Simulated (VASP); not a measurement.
All values below come from PW91 GGA, VASP's PBE PAW potentials (set 64) (plane waves; VASP).

VASP input:

### KPOINTS
```
k-points along high-symmetry lines
15
Line-mode
Reciprocal
  0.000000   0.000000   0.000000 ! GAMMA
  0.500000   0.000000   0.500000 ! X

  0.500000   0.000000   0.500000 ! X
  0.625000   0.250000   0.625000 ! U

  0.375000   0.375000   0.750000 ! K
  0.000000   0.000000   0.000000 ! GAMMA

  0.000000   0.000000   0.000000 ! GAMMA
  0.500000   0.500000   0.500000 ! L

  0.500000   0.500000   0.500000 ! L
  0.500000   0.250000   0.750000 ! W

  0.500000   0.250000   0.750000 ! W
  0.500000   0.000000   0.500000 ! X
```

INCAR:
```
LREAL  =  .FALSE.   ! projection in real space or not
ICHARG  =  11   ! fixed density
ISMEAR  =  0
LCHARG  =  .FALSE.
EDIFF  =  1E-7   ! SCF stop (eV)
ALGO  =  Normal
LWAVE  =  .FALSE.
LORBIT  =  11   ! lm-projected
SIGMA  =  0.05   ! width (eV)
SYSTEM  =  K2S
GGA  =  91   ! PW91
NELM  =  100
PREC  =  Accurate
LASPH  =  .TRUE.   ! aspherical one-centre terms
ENCUT  =  520
```

File POSCAR:
```
K2S
1
    0.0000000000     3.7248660993     3.7248660993
    3.7248660993     0.0000000000     3.7248660993
    3.7248660993     3.7248660993    -0.0000000000
K S
2 1
Direct
  0.2500000000   0.2500000000   0.2500000000
  0.7500000000   0.7500000000   0.7500000000
  0.0000000000   1.0000000000   0.0000000000
```

POTCAR, in this order: K_sv S (PBE.64 set). Program: vasp_std. Read from the step before: CHGCAR.

What VASP printed:

OSZICAR:
```
       N       E                     dE             d eps       ncg     rms          rms(c)
DAV:   1     0.151833113756E+03    0.15183E+03   -0.11199E+04  2880   0.128E+03
DAV:   2     0.448164758655E+01   -0.14735E+03   -0.14580E+03  2952   0.343E+02
DAV:   3    -0.902784145127E+01   -0.13509E+02   -0.13392E+02  5368   0.788E+01
DAV:   4    -0.944410179591E+01   -0.41626E+00   -0.41613E+00  4032   0.124E+01
DAV:   5    -0.946207849759E+01   -0.17977E-01   -0.17976E-01  4848   0.165E+00
DAV:   6    -0.946221314982E+01   -0.13465E-03   -0.13465E-03  4120   0.187E-01
DAV:   7    -0.946221663975E+01   -0.34899E-05   -0.34899E-05  5016   0.220E-02
DAV:   8    -0.946221670970E+01   -0.69949E-07   -0.69951E-07  4472   0.355E-03
   1 F= -.94622167E+01 E0= -.94622167E+01  d E =-.214151E-14
```

**OUTCAR**
```
 val. band max:       -0.4537515503   @ k =   0.5000   0.0000   0.5000

 cond. band min:       1.9064476742   @ k =   0.0000   0.0000   0.0000



 k-point     1 :       0.0000    0.0000    0.0000
  band No.  band energies     occupation
      1     -29.6652      2.00000
      2     -29.5883      2.00000
      3     -13.3105      2.00000
      4     -13.3105      2.00000
      5     -13.3105      2.00000
      6     -13.0853      2.00000
      7     -13.0853      2.00000
      8     -13.0853      2.00000
      9     -10.0344      2.00000
     10      -0.6331      2.00000
     11      -0.6331      2.00000
     12      -0.6331      2.00000
     13       1.9064      0.00000
     14       5.0016      0.00000
     15       5.0016      0.00000
     16       6.9649      0.00000

 k-point     2 :       0.0357    0.0000    0.0357
  band No.  band energies     occupation
      1     -29.6649      2.00000
      2     -29.5886      2.00000
      3     -13.3112      2.00000
      4     -13.3112      2.00000
      5     -13.3070      2.00000
      6     -13.0909      2.00000
      7     -13.0848      2.00000
      8     -13.0848      2.00000
      9     -10.0311      2.00000
     10      -0.6480      2.00000
     11      -0.6307      2.00000
     12      -0.6307      2.00000
     13       1.9442      0.00000
     14       4.9951      0.00000
     15       5.0115      0.00000
     16       6.9531      0.00000

 k-point     3 :       0.0714    0.0000    0.0714
  band No.  band energies     occupation
      1     -29.6639      2.00000
      2     -29.5895      2.00000
      3     -13.3133      2.00000
      4     -13.3133      2.00000
      5     -13.2966      2.00000
      6     -13.1075      2.00000
      7     -13.0836      2.00000
      8     -13.0836      2.00000
      9     -10.0215      2.00000
     10      -0.6896      2.00000
     11      -0.6236      2.00000
     12      -0.6236      2.00000
     13       2.0536      0.00000
     14       4.9720      0.00000
...
```

The density is held fixed in this step, so its total energy and stress have no physical meaning.

The compound is K2S in the antifluorite structure. It was relaxed first.
